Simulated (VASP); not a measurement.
A convergence study with VASP on GdN (rock salt): a few settings are varied, all else stays as given below, so the limit is that of these other settings. The cell's lengths are 1 % over those of the tabulated start and one atom is moved, so it is off equilibrium.

```xyz
2
Lattice="0.0000 2.5149 2.5149 2.5149 0.0000 2.5149 2.5149 2.5149 0.0000" Properties=species:S:1:pos:R:3 pbc="T T T"
Gd     0.0000     0.0000     0.0000
N      2.5755     2.5149     2.5149
```

The numbers are results of PBE GGA, VASP's PBE PAW potentials (set 64) (plane waves; VASP 6.6.1), not measurements. The last row used: LREAL = Auto, 700 eV cut-off, 8×8×8 Γ-centred mesh, Gaussian smearing of 0.050 eV, potentials Gd_3 N.

The 4f electrons are frozen in the core of the lanthanide potential, so 4f levels, which can set the real gap, and their magnetism are missing. Gaps are read on the run's mesh, which can miss a band edge.

| setting | E (eV/atom) | pressure (GPa) | largest force (eV/Å) | gap on the mesh (eV) | plane waves |
|---|---|---|---|---|---|
| ENCUT = 400, LREAL = .FALSE., PREC = Normal | -8.0782 | -6.36 | 0.003 | 0.058 | 604 |
| ENCUT = 500, LREAL = .FALSE., PREC = Normal | -8.0756 | -4.23 | 0.004 | 0.060 | 869 |
| ENCUT = 600, LREAL = .FALSE., PREC = Normal | -8.0762 | -4.28 | 0.004 | 0.060 | 1072 |
| ENCUT = 700, LREAL = .FALSE., PREC = Normal | -8.0778 | -4.29 | 0.004 | 0.061 | 1363 |
| ENCUT = 500, LREAL = .FALSE., PREC = Accurate | -8.0756 | -4.23 | 0.004 | 0.060 | 869 |
| ENCUT = 600, LREAL = .FALSE., PREC = Accurate | (withheld) | -4.28 | 0.004 | 0.060 | 1072 |
| ENCUT = 400, LREAL = Auto, PREC = Normal | -8.0783 | -6.37 | 0.003 | 0.058 | 604 |
| ENCUT = 500, LREAL = Auto, PREC = Normal | -8.0756 | -4.25 | 0.003 | 0.060 | 869 |
| ENCUT = 600, LREAL = Auto, PREC = Normal | -8.0763 | -4.28 | 0.004 | 0.060 | 1072 |
| ENCUT = 700, LREAL = Auto, PREC = Normal | -8.0780 | -4.35 | 0.009 | 0.061 | 1363 |
| ENCUT = 400, LREAL = Auto, PREC = Accurate | (withheld) | (withheld) | 0.004 | 0.058 | 604 |
| ENCUT = 500, LREAL = Auto, PREC = Accurate | -8.0757 | -4.23 | 0.004 | 0.060 | 869 |
| ENCUT = 600, LREAL = Auto, PREC = Accurate | -8.0763 | -4.27 | 0.004 | 0.060 | 1072 |
| ENCUT = 700, LREAL = Auto, PREC = Accurate | -8.0783 | -4.28 | 0.004 | 0.061 | 1363 |

Question: What belongs in the gaps?

Answer: 
- ENCUT = 400, LREAL = Auto, PREC = Accurate, E (eV/atom): -8.0777
- ENCUT = 400, LREAL = Auto, PREC = Accurate, pressure (GPa): -6.39
- ENCUT = 600, LREAL = .FALSE., PREC = Accurate, E (eV/atom): -8.0761

Left out are rungs that failed or repeat a setting and relaxations that didn't move; long series are thinned to 24 rows.

The compound is GdN in the rock salt structure. The cell was not relaxed at this level, it is distorted from the ideal structure.
